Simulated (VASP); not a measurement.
## A VASP study of GdPtN (r2SCAN + U): structure first, properties next

Aim: relax GdPtN, then compute properties on the relaxed cell. The steps: full relaxation (r2SCAN + U), single point with fields (r2SCAN + U), band structure (r2SCAN + U), density of states (r2SCAN + U), bands along the symmetry lines (r2SCAN + U + SOC), vibrations at Γ (r2SCAN + U) and density of states (r2SCAN + U), changed input. The cell is invented: it takes the structure of a Materials Project entry for GdPPt (space group 187 there), with some of its atoms replaced by other elements, volume scaled by an estimate. It may not be a known or stable phase.

Method: r2SCAN, DFT+U (Gd f 4 eV, Pt d 5.3 eV), spin-polarised from a ferromagnetic start (one magnetic atom a cell); plane waves and PAW (Pt, Gd, N), in the first sound run; inputs show where later runs differ, in VASP 6.6.1.

**1. Starting point**

Before any relaxation, the start is as follows. The structure is hexagonal, space group P-6m2 (No. 187). The conventional cell has a = 3.810 Å, b = 3.810 Å, c = 3.660 Å, α = 90.00°, β = 90.00°, γ = 120.00°. Nearest to Pt lie 3 N at 2.20 Å. Nearest to Gd lie 6 N at 2.86 Å and 6 Pt at 2.86 Å. Nearest to N lie 3 Pt at 2.20 Å and 6 Gd at 2.86 Å. It derives from GdPPt. it takes the structure of a Materials Project entry for GdPPt (space group 187 there), with some of its atoms replaced by other elements, volume scaled by an estimate. Farther neighbours and most contacts between anions are not listed.

**2. Full relaxation (r2SCAN + U)**

The start need not lie at this functional's minimum. ISIF = 3 frees volume, shape and positions, and EDIFFG sets the threshold on forces and stress at which the search stops. r2SCAN adds the kinetic-energy density, costs more than a GGA and is run with LASPH. A Hubbard U penalises fractional filling of the localised shell, which semilocal functionals favour.

File INCAR:

```
SYSTEM = GdPtN
PREC = Accurate
ENCUT = 520
EDIFF = 1E-06
NELM = 100
ISMEAR = 0
SIGMA = 0.05
LREAL = .FALSE.
ALGO = Normal
METAGGA = R2SCAN
LASPH = .TRUE.
NBANDS = 24
ISPIN = 2
MAGMOM = 0 7 0
LDAU = .TRUE.
LDAUTYPE = 2
LDAUL = 2 3 -1
LDAUU = 5.3 4 0
LDAUJ = 0 0 0
LDAUPRINT = 1
LMAXMIX = 6
LORBIT = 11
LWAVE = .FALSE.
LCHARG = .FALSE.
IBRION = 2
NSW = 60
ISIF = 3
EDIFFG = -0.01
```

File POSCAR:

```
GdPtN
1.0
    3.8104810000      0.0000000000      0.0000000000
   -1.9052400000      3.2999730000      0.0000000000
    0.0000000000      0.0000000000      3.6603820000
Pt Gd N
1 1 1
Direct
    0.3333333300      0.6666666700      0.5000000000
    0.0000000000      0.0000000000      0.0000000000
    0.6666666700      0.3333333300      0.5000000000
```

File KPOINTS:

```
Automatic mesh
0
Gamma
7 7 6
0 0 0
```

Potentials, in the order of the species: Pt, Gd and N (PBE family, release 64).

Command:

```
> mpirun -np 1 vasp_std
```

The log of the run:

```text
[banner, memory and clock lines left out]
running    1 mpi-ranks, on    1 nodes
 distrk:  each k-point on    1 cores,    1 groups
 distr:  one band on    1 cores,    1 groups

 POSCAR found type information on POSCAR PtGdN
 POSCAR found :  3 types and       3 ions
|                                                                             |
|               ----> ADVICE to this user running VASP <----                  |
|                                                                             |
|     You enforced a specific xc type in the INCAR file but a different       |
|     [... a line on the potential file left out ...]
|     I HOPE YOU KNOW WHAT YOU ARE DOING!                                     |
|                                                                             |

 LDA part: xc-table for (None), standard interpolation
 POSCAR, INCAR and KPOINTS ok, starting setup
 FFT: planning ... GRIDC
 FFT: planning ... GRID_SOFT
 FFT: planning ... GRID
 WAVECAR not read
 entering main loop
       N       E                     dE             d eps       ncg     rms          rms(c)
DAV:   1     0.139321019597E+03    0.13932E+03   -0.13852E+04  4424   0.717E+03
DAV:   2    -0.799672196083E+02   -0.21929E+03   -0.18380E+03  4624   0.609E+02
DAV:   3    -0.103651459302E+03   -0.23684E+02   -0.23103E+02  4768   0.152E+02
DAV:   4    -0.106217322922E+03   -0.25659E+01   -0.25402E+01  5888   0.347E+01
DAV:   5    -0.106475571515E+03   -0.25825E+00   -0.25749E+00  5328   0.114E+01    0.791E+01
DAV:   6    -0.987633694042E+02    0.77122E+01   -0.43292E+01  4120   0.316E+02    0.107E+02
DAV:   7    -0.995911379827E+02   -0.82777E+00   -0.50479E+00  4944   0.175E+01    0.879E+01
DAV:   8    -0.997680860684E+02   -0.17695E+00   -0.47783E+00  5648   0.334E+01    0.422E+01
DAV:   9    -0.996657494153E+02    0.10234E+00   -0.20288E+00  5272   0.234E+01    0.108E+01
DAV:  10    -0.997067662209E+02   -0.41017E-01   -0.64921E-01  5096   0.909E+00    0.825E+00
DAV:  11    -0.996974121967E+02    0.93540E-02   -0.63217E-02  4872   0.202E+00    0.552E+00
DAV:  12    -0.996911329122E+02    0.62793E-02   -0.17183E-02  5368   0.934E-01    0.417E+00
DAV:  13    -0.996911894932E+02   -0.56581E-04   -0.39214E-03  5232   0.736E-01    0.244E+00
DAV:  14    -0.996910023892E+02    0.18710E-03   -0.92958E-04  5936   0.246E-01    0.167E+00
DAV:  15    -0.996906447891E+02    0.35760E-03   -0.34014E-04  5088   0.138E-01    0.133E+00
DAV:  16    -0.996902513253E+02    0.39346E-03   -0.10537E-03  4944   0.246E-01    0.391E-01
DAV:  17    -0.996902380806E+02    0.13245E-04   -0.25367E-04  4912   0.132E-01    0.114E-01
DAV:  18    -0.996902384069E+02   -0.32625E-06   -0.74991E-05  5424   0.759E-02    0.493E-02
DAV:  19    -0.996902371695E+02    0.12374E-05   -0.26473E-05  4968   0.485E-02    0.703E-02
DAV:  20    -0.996902380173E+02   -0.84782E-06   -0.24199E-06  3248   0.162E-02
   1 F= -.99690238E+02 E0= -.99689372E+02  d E =-.996902E+02  mag=     7.1637
 curvature:   0.00 expect dE= 0.000E+00 dE for cont linesearch  0.000E+00
 trial: gam= 0.00000 g(F)=  0.613E-44 g(S)=  0.117E+00 ort = 0.000E+00 (trialstep = 0.100E+01)
 search vector abs. value=  0.117E+00
 bond charge predicted
       N       E                     dE             d eps       ncg     rms          rms(c)
DAV:   1    -0.100063909258E+03   -0.37367E+00   -0.13044E+01  4664   0.216E+02    0.413E+01
DAV:   2    -0.998485529726E+02    0.21536E+00   -0.30814E+00  4952   0.491E+01    0.279E+01
DAV:   3    -0.997569191884E+02    0.91634E-01   -0.23174E-01  5632   0.117E+01    0.107E+01
DAV:   4    -0.997510173866E+02    0.59018E-02   -0.33317E-02  5632   0.641E+00    0.979E+00
DAV:   5    -0.997394480562E+02    0.11569E-01   -0.17482E-02  5928   0.253E+00    0.738E+00
DAV:   6    -0.997323526388E+02    0.70954E-02   -0.13120E-02  5664   0.416E+00    0.370E+00
DAV:   7    -0.997301773903E+02    0.21752E-02   -0.12327E-02  6040   0.347E+00    0.103E+00
DAV:   8    -0.997307187475E+02   -0.54136E-03   -0.48357E-03  5776   0.108E+00    0.438E-01
DAV:   9    -0.997308613654E+02   -0.14262E-03   -0.68842E-04  5888   0.285E-01    0.380E-01
DAV:  10    -0.997308739207E+02   -0.12555E-04   -0.38178E-05  5784   0.108E-01    0.233E-01
DAV:  11    -0.997308728408E+02    0.10799E-05   -0.59227E-06  4728   0.423E-02    0.200E-01
DAV:  12    -0.997308767648E+02   -0.39241E-05   -0.21747E-05  4928   0.915E-02    0.118E-01
DAV:  13    -0.997308750048E+02    0.17600E-05   -0.10440E-06  2640   0.210E-02    0.519E-02
DAV:  14    -0.997308748121E+02    0.19269E-06   -0.52664E-07  2144   0.186E-02
   2 F= -.99730875E+02 E0= -.99730140E+02  d E =-.406368E-01  mag=     7.0931
[... from here on, the cycles between the ionic steps are left out ...]
   3 F= -.99734214E+02 E0= -.99733563E+02  d E =-.439755E-01  mag=     7.1078
   4 F= -.99738978E+02 E0= -.99738282E+02  d E =-.476447E-02  mag=     7.0915
   5 F= -.99741226E+02 E0= -.99740476E+02  d E =-.701227E-02  mag=     7.0968
   6 F= -.99741221E+02 E0= -.99740473E+02  d E =-.700785E-02  mag=     7.0968
   7 F= -.99740627E+02 E0= -.99739911E+02  d E =-.641391E-02  mag=     7.0939
   8 F= -.99741201E+02 E0= -.99740457E+02  d E =-.698748E-02  mag=     7.0961
   9 F= -.99741225E+02 E0= -.99740487E+02  d E =-.240004E-04  mag=     7.0953
  10 F= -.99741249E+02 E0= -.99740507E+02  d E =-.480101E-04  mag=     7.0956
 curvature:  -0.21 expect dE=-0.573E-04 dE for cont linesearch -0.553E-04
 ZBRENT: interpolating
 opt :   0.2436  next Energy=   -99.741221 (dE=-0.201E-04)
 bond charge predicted
       N       E                     dE             d eps       ncg     rms          rms(c)
DAV:   1    -0.997414891425E+02   -0.23918E-03   -0.38211E-03  5296   0.186E+00    0.107E+00
DAV:   2    -0.997412062921E+02    0.28285E-03   -0.83444E-04  4560   0.983E-01    0.819E-01
DAV:   3    -0.997412335674E+02   -0.27275E-04   -0.10971E-04  5712   0.275E-01    0.384E-01
DAV:   4    -0.997412346936E+02   -0.11263E-05   -0.12549E-05  5752   0.790E-02    0.249E-01
DAV:   5    -0.997412345806E+02    0.11303E-06   -0.34436E-06  3808   0.571E-02
  11 F= -.99741235E+02 E0= -.99740491E+02  d E =-.335643E-04  mag=     7.0959
 curvature:  -0.08 expect dE=-0.258E-05 dE for cont linesearch -0.225E-05
 trial: gam= 0.00000 g(F)=  0.491E-43 g(S)=  0.336E-04 ort =-0.695E-04 (trialstep = 0.764E+00)
 search vector abs. value=  0.336E-04
 reached required accuracy - stopping structural energy minimisation
```

It took 16 min on 1 MPI rank of Intel Xeon 6975P-C (Granite Rapids), shared host; peak memory 0.25 GiB.

The logs omit lines about the potential files and the build; timing stands in the text.

(Continued in part 2 of 6.)

[Lines on the potential files, build, host, timing and source positions are cut from VASP's logs without a mark.]

[Logs are printed without paths, hosts, clocks, repeated set-up lines and the standing remarks that a program may print on its own settings, such as how far it seeks lower states.]

[Hosts, paths, dates, database ids (printed as entryN), source tags and the programs' standing remarks are cut or masked in the printed files.]

[A measured line is paired with the nearest computed mode of its activity, which favours agreement.]

[In band tables of VASP the shares of atoms and orbitals are scaled to a sum of 1 inside the atoms' spheres.]
